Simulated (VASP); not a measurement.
VASP runs on MnAs (atoms displaced from the space group 194 structure) share one base input (LDA (Ceperley-Alder, Perdew-Zunger), plane waves, VASP's LDA PAW potentials (set 64)) and change the settings named in each case.

**KPOINTS**
```
Automatic mesh
0
Gamma
5 5 3
0 0 0
```

### INCAR
```
ALGO = Normal
EDIFF = 1E-6
ENCUT = 300
ISIF = 2
ISMEAR = -1
ISPIN = 2
LASPH = .TRUE.
LCHARG = .FALSE.
LMAXMIX = 4
LORBIT = 11
LREAL = .FALSE.
LWAVE = .FALSE.
NELM = 100
PREC = Accurate
SIGMA = 0.1
SYSTEM = MnAs
```

### POSCAR
```
MnAs
11.432460
  0.3277929684   0.0000000000   0.0000000000
 -0.1638964842   0.2838770483   0.0000000000
  0.0000000000   0.0000000000   0.5000000000
Mn As
2 2
Cart
  0.0010994176   0.0038845735  -0.0035670000
  0.0046479404   0.0005498698   0.2596220000
  0.1588409333   0.0907265369   0.3722265000
 -0.0006918071   0.1887160681   0.1217185000
```

POTCAR, in this order: Mn_pv As (LDA.64 set). Program: vasp_std. The INCAR's line for the spin-polarised start is left out here.

```json
[
 {"change": "base run", "E(σ→0) (eV/atom)": "-7.6750", "pressure (GPa)": "-15.08", "largest force (eV/Å)": "0.866", "moment (μB)": "5.86", "−TS (eV)": "-0.1171"},
 {"change": "ENCUT = 120", "E(σ→0) (eV/atom)": "18.0093", "pressure (GPa)": "-1245.53", "largest force (eV/Å)": "2.713", "moment (μB)": "1.31", "−TS (eV)": "-0.1667"},
 {"change": "ENCUT = 150", "E(σ→0) (eV/atom)": "-1.9355", "pressure (GPa)": "-452.73", "largest force (eV/Å)": "0.978", "moment (μB)": "5.19", "−TS (eV)": "-0.1484"},
 {"change": "ENCUT = 180", "E(σ→0) (eV/atom)": "-6.3643", "pressure (GPa)": "-172.44", "largest force (eV/Å)": "0.577", "moment (μB)": "5.54", "−TS (eV)": "-0.1328"},
 {"change": "ENCUT = 210", "E(σ→0) (eV/atom)": "-7.3816", "pressure (GPa)": "-67.90", "largest force (eV/Å)": "0.802", "moment (μB)": "5.83", "−TS (eV)": "-0.1198"},
 {"change": "ENCUT = 240", "E(σ→0) (eV/atom)": "-7.6119", "pressure (GPa)": "___", "largest force (eV/Å)": "___", "moment (μB)": "___", "−TS (eV)": "___"},
 {"change": "ENCUT = 270", "E(σ→0) (eV/atom)": "-7.6644", "pressure (GPa)": "-18.20", "largest force (eV/Å)": "0.864", "moment (μB)": "5.86", "−TS (eV)": "-0.1175"},
 {"change": "ENCUT = 345", "E(σ→0) (eV/atom)": "-7.6744", "pressure (GPa)": "-14.97", "largest force (eV/Å)": "0.868", "moment (μB)": "5.86", "−TS (eV)": "-0.1171"},
 {"change": "ENCUT = 390", "E(σ→0) (eV/atom)": "-7.6718", "pressure (GPa)": "-15.29", "largest force (eV/Å)": "0.867", "moment (μB)": "5.86", "−TS (eV)": "-0.1172"},
 {"change": "ENCUT = 450", "E(σ→0) (eV/atom)": "-7.6715", "pressure (GPa)": "-15.05", "largest force (eV/Å)": "0.867", "moment (μB)": "5.86", "−TS (eV)": "-0.1172"},
 {"change": "ENCUT = 525", "E(σ→0) (eV/atom)": "-7.6719", "pressure (GPa)": "-14.77", "largest force (eV/Å)": "0.867", "moment (μB)": "5.86", "−TS (eV)": "-0.1172"},
 {"change": "ENCUT = 600", "E(σ→0) (eV/atom)": "-7.6719", "pressure (GPa)": "-14.79", "largest force (eV/Å)": "0.867", "moment (μB)": "5.86", "−TS (eV)": "-0.1172"},
 {"change": "IVDW = 10 (refused)", "E(σ→0) (eV/atom)": "-", "pressure (GPa)": "-", "largest force (eV/Å)": "-", "moment (μB)": "-", "−TS (eV)": "-"}
]
```

Q: What belongs in the gaps?

A: 
- ENCUT = 240, pressure (GPa): -30.66
- ENCUT = 240, largest force (eV/Å): 0.860
- ENCUT = 240, moment (μB): 5.82
- ENCUT = 240, −TS (eV): -0.1187

Energies of different potentials or functionals have different zeros.  The run has a spin-polarised start. The base run ends with its Mn moments parallel. Other spin orders were not tried in this run. The base run's pressure lies -0.29 GPa from that at 600 eV (Pulay error).

Left out are runs that ran out of time, are held back, or changed the cell or the kind of run, fixed moments of cells without a moment, rows past the twelfth, gaps on odd meshes, pressures of charged cells and columns that move by less than the noise.

The structure comes from a computed database's MnAs entry; how it stands against other phases isn't given here. The cell was not relaxed at this level, its atoms were moved at random.
